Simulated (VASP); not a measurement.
All values below come from PBE GGA, VASP's PBE PAW potentials (set 64) (plane waves; VASP).

The input files of a VASP run:

### POSCAR
```
NaI
1
    0.0000000000     3.2186550000     3.2186550000
    3.2186550000     0.0000000000     3.2186550000
    3.2186550000     3.2186550000     0.0000000000
Na I
1 1
Direct
  0.0037980000  -0.0012100000  -0.0047640000
  0.4962020000   0.5012100000   0.5047640000
```

KPOINTS:
```
Automatic mesh
0
Gamma
5 5 5
0 0 0
```

**INCAR**
```
SYSTEM  =  NaI
PREC  =  Accurate; ENCUT  =  300; LREAL  =  .False.
LASPH  =  .True.
EDIFF  =  1E-6; NELM  =  100; ALGO  =  Normal
LMAXMIX  =  4
ISMEAR  =  -1; SIGMA  =  0.02
GGA  =  PE
ISIF  =  2
LWAVE  =  .False.; LCHARG  =  .False.
```

POTCAR, in this order: Na_pv I (PBE.64 set). Program: vasp_std.

The resulting files:

File OSZICAR:
```
       N       E                     dE             d eps       ncg     rms          rms(c)
DAV:   1     0.626070474011E+02    0.62607E+02   -0.52677E+03  1394   0.758E+02
DAV:   2    -0.852865112694E+00   -0.63460E+02   -0.60098E+02  1484   0.199E+02
DAV:   3    -0.533600232617E+01   -0.44831E+01   -0.44657E+01  1691   0.571E+01
DAV:   4    -0.544326839321E+01   -0.10727E+00   -0.10723E+00  1683   0.954E+00
DAV:   5    -0.544585055408E+01   -0.25822E-02   -0.25821E-02  1635   0.139E+00    0.164E+00
DAV:   6    -0.538641235596E+01    0.59438E-01   -0.82498E-02  1596   0.186E+00    0.114E+00
DAV:   7    -0.537793221694E+01    0.84801E-02   -0.70996E-02  1638   0.162E+00    0.602E-01
DAV:   8    -0.537991352574E+01   -0.19813E-02   -0.49686E-03  1431   0.670E-01    0.160E-01
DAV:   9    -0.537988176741E+01    0.31758E-04   -0.14106E-04  1533   0.128E-01    0.411E-02
DAV:  10    -0.537989666307E+01   -0.14896E-04   -0.37723E-05  1557   0.731E-02    0.676E-03
DAV:  11    -0.537989693415E+01   -0.27108E-06   -0.41373E-06  1458   0.227E-02
   1 F= -.53798969E+01 E0= -.53798969E+01  d E =-.690687E-12
```

**OUTCAR**
```
------------------------ aborting loop because EDIFF is reached ----------------------------------------
  FORCE on cell =-STRESS in cart. coord.  units (eV):
  Direction    XX          YY          ZZ          XY          YZ          ZX
  --------------------------------------------------------------------------------------
  Total        0.3084024      0.2955798      0.2977406     -0.0001787      0.0002922      0.0009922
  in kB        7.4092633      7.1012055      7.1531177     -0.0042926      0.0070205      0.0238365
  external PRESSURE =       7.2211955 kB  Pullay stress =       0.0000000 kB
  volume of cell :       66.69
      direct lattice vectors                 reciprocal lattice vectors
     0.000000000  3.218655000  3.218655000    -0.155344391  0.155344391  0.155344391
     3.218655000  0.000000000  3.218655000     0.155344391 -0.155344391  0.155344391
     3.218655000  3.218655000  0.000000000     0.155344391  0.155344391 -0.155344391
  FREE ENERGIE OF THE ION-ELECTRON SYSTEM (eV)
  ---------------------------------------------------
  free  energy   TOTEN  =        -5.3798969342 eV

  energy  without entropy=       -5.3798969342  energy(sigma->0) =       -5.37989693
```
(Selected blocks of OUTCAR.)

At this cut-off the stress carries a Pulay error, which pulls relaxed volumes low.

The structure comes from a computed database's NaI entry; how it stands against other phases isn't given here. The cell was not relaxed at this level, atoms are displaced from their ideal sites.
